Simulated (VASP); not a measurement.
Level of theory: PBE GGA with spin-orbit coupling, VASP's PBE PAW potentials (set 64) (plane waves; VASP).

Input for VASP

**INCAR**
```
# general
SYSTEM     = Mg(AlGe)2
PREC       = Accurate
ENCUT      = 400
LREAL      = .FALSE.
LASPH      = .TRUE.   # aspherical one-centre terms

# electronic loop
EDIFF      = 1E-6
NELM       = 100   # most electronic steps
ALGO       = Normal   # blocked Davidson
LMAXMIX    = 4   # l cut-off of mixed one-centre charges

# smearing
ISMEAR     = 1   # Methfessel-Paxton
SIGMA      = 0.1   # width (eV)

# functional
GGA        = PE
GGA_COMPAT = .FALSE.

# spin
MAGMOM     = 15*0
LSORBIT    = .TRUE.

# ions
ISIF       = 2

# output
LWAVE      = .FALSE.
LCHARG     = .FALSE.
```

KPOINTS:
```
Automatic mesh
0
Gamma
8 8 4
0 0 0
```

POSCAR:
```
Mg(AlGe)2
4.093560
  1.0000000000   0.0000000000   0.0000000000
 -0.5000000000   0.8660254155   0.0000000000
  0.0000000000   0.0000000000   1.6499379513
Mg Al Ge
1 2 2
Cartesian
  0.0000000000   0.0000000000   0.0000000000
  0.5000005000   0.2886748498   0.6065006915
 -0.0000005000   0.5773505657   1.0434372598
  0.5000005000   0.2886748498   1.2489205323
 -0.0000005000   0.5773505657   0.4010174191
```

POTCAR, in this order: Mg Al Ge_d (PBE.64 set). Program: vasp_ncl.

Output of the run:

**OSZICAR**
```
       N       E                     dE             d eps       ncg     rms          rms(c)
DAV:   1     0.308385529859E+03    0.30839E+03   -0.14699E+04  3752   0.285E+03
DAV:   2     0.378491006003E+02   -0.27054E+03   -0.26320E+03  3080   0.759E+02
DAV:   3    -0.157468790112E+02   -0.53596E+02   -0.52460E+02  3532   0.192E+02
DAV:   4    -0.190307437474E+02   -0.32839E+01   -0.32696E+01  3708   0.551E+01
DAV:   5    -0.191090287674E+02   -0.78285E-01   -0.78204E-01  3612   0.907E+00    0.466E+00
DAV:   6    -0.185915403137E+02    0.51749E+00   -0.67594E-01  4028   0.402E+00    0.257E+00
DAV:   7    -0.184611374856E+02    0.13040E+00   -0.47965E-01  3464   0.373E+00    0.636E-01
DAV:   8    -0.184596072090E+02    0.15303E-02   -0.48141E-02  3520   0.185E+00    0.414E-01
DAV:   9    -0.184595233570E+02    0.83852E-04   -0.26934E-03  4108   0.409E-01    0.148E-01
DAV:  10    -0.184595624089E+02   -0.39052E-04   -0.12844E-03  3572   0.334E-01    0.491E-02
DAV:  11    -0.184595108106E+02    0.51598E-04   -0.37419E-04  3536   0.105E-01    0.135E-02
DAV:  12    -0.184595170386E+02   -0.62280E-05   -0.25406E-05  3508   0.367E-02    0.790E-03
DAV:  13    -0.184595179453E+02   -0.90678E-06   -0.47908E-06  3044   0.119E-02
   1 F= -.18459518E+02 E0= -.18459261E+02  d E =-.769475E-03  mag=     0.0000    -0.0000    -0.0000
```

File OUTCAR:
```
------------------------ aborting loop because EDIFF is reached ----------------------------------------
  FORCE on cell =-STRESS in cart. coord.  units (eV):
  Direction    XX          YY          ZZ          XY          YZ          ZX
  --------------------------------------------------------------------------------------
  Total        1.2093367      1.2093367      0.8908981      0.0000000      0.0000000      0.0000000
  in kB       19.7676974     19.7676980     14.5625324      0.0000000      0.0000000      0.0000000
  external PRESSURE =      18.0326426 kB  Pullay stress =       0.0000000 kB
  volume of cell :       98.02
      direct lattice vectors                 reciprocal lattice vectors
     4.093560000  0.000000000  0.000000000     0.244286147  0.141038671  0.000000000
    -2.046780000  3.545127000  0.000000000     0.000000000  0.282077342  0.000000000
     0.000000000  0.000000000  6.754120000     0.000000000  0.000000000  0.148057778
 POSITION                                       TOTAL-FORCE (eV/Angst)
 -----------------------------------------------------------------------------------
      0.00000      0.00000      0.00000         0.000000      0.000000      0.000000
      2.04678      1.18171      2.48275         0.000000      0.000000      0.026951
     -0.00000      2.36342      4.27137         0.000000     -0.000000     -0.026951
      2.04678      1.18171      5.11253         0.000000     -0.000000      0.290024
     -0.00000      2.36342      1.64159        -0.000000      0.000000     -0.290024
 -----------------------------------------------------------------------------------
    total drift:                                0.000000     -0.000000     -0.000000
  FREE ENERGIE OF THE ION-ELECTRON SYSTEM (eV)
  ---------------------------------------------------
  free  energy   TOTEN  =       -18.4595179453 eV

  energy  without entropy=      -18.4587484706  energy(sigma->0) =      -18.45926145

 Ion:    1  E_soc:     -0.0000520

 Ion:    2  E_soc:     -0.0001729

 Ion:    3  E_soc:     -0.0001729

 Ion:    4  E_soc:     -0.0196007

 Ion:    5  E_soc:     -0.0196007
```
(Selected blocks of OUTCAR.)

The structure comes from a computed database's Al2MgGe2 entry (P-3m1); how it stands against other phases isn't given here. The cell was not relaxed at this level. The run is one of a series of settings (GGA_COMPAT = .FALSE., LSORBIT = .TRUE., MAGMOM = 0 0 0 0 0 0 0 0 0 0 0 0 0 0 0, program vasp_ncl against the base run), some of them coarse on purpose.
